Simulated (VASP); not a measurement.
Input of a VASP 6.6.1 run:

File POSCAR:

```
La2Tl
1.0
   -3.1981870000      0.0038260000      3.1955050000
    3.1480250000      0.0269940000      3.1453440000
    0.0231670000      6.3010130000      0.0308200000
La Tl
2 1
Direct
    0.9998250000      0.0124220000      0.9872060000
    0.5293770000      0.5386700000      0.5245310000
    0.4885490000      0.4852390000      0.9880230000
```

INCAR.step1

```
  PREC = Accurate
  ENCUT = 520
  ISMEAR = -1
  SIGMA = 0.1
  LREAL = F
  LASPH = T
  NELM = 100
  NBANDS = 24
  GGA = PE
  ALGO = Normal
  EDIFF = 1E-4
  LWAVE = T
  LCHARG = F
```

INCAR.step2

```
  PREC = Accurate
  ENCUT = 520
  EDIFF = 1E-6
  ISMEAR = -1
  SIGMA = 0.1
  LREAL = F
  LASPH = T
  NELM = 100
  ALGO = Normal
  ISIF = 2
  LWAVE = F
  LCHARG = T
  METAGGA = R2SCAN
  LMIXTAU = T
  LELF = T
  LVHAR = T
  NBANDS = 24
  ISTART = 1
```

The input KPOINTS:

```
Automatic mesh
0
Gamma
  4 4 3
  0 0 0.5
```

Potentials or basis: VASP PAW PBE potentials, release 64 (La, Tl_d).

The run is started by

```bash
$ cat potpaw_PBE.64/La/POTCAR potpaw_PBE.64/Tl_d/POTCAR > POTCAR
$ cp INCAR.step1 INCAR
$ mpirun -np 1 vasp_std > vasp.out
$ cp INCAR.step2 INCAR
$ mpirun -np 1 vasp_std > vasp.out
```

Question: Estimate the largest force.

Answer: 1.286 eV/Å.

Question: What does it give for the band gap on the k mesh?

Answer: None (metal or under the smearing width).

Question: Predict the pressure.

Answer: 1.2 GPa.

Forces in eV/Å, atoms in the order of the input:
```
La  -0.243  0.109 -0.467
La   0.054 -1.274  0.168
Tl   0.190  1.165  0.299
```

Caveat: the PAW data sets were made with another functional, which shifts forces and pressure a little. Spin-orbit coupling is left out, which matters for the levels of La, Tl.

Time and hardware: the r2SCAN single point behind this (3 atoms in its input) needed 3.2 min on one MPI rank of Intel Xeon Platinum 8559C (Emerald Rapids). The host was shared with other jobs.
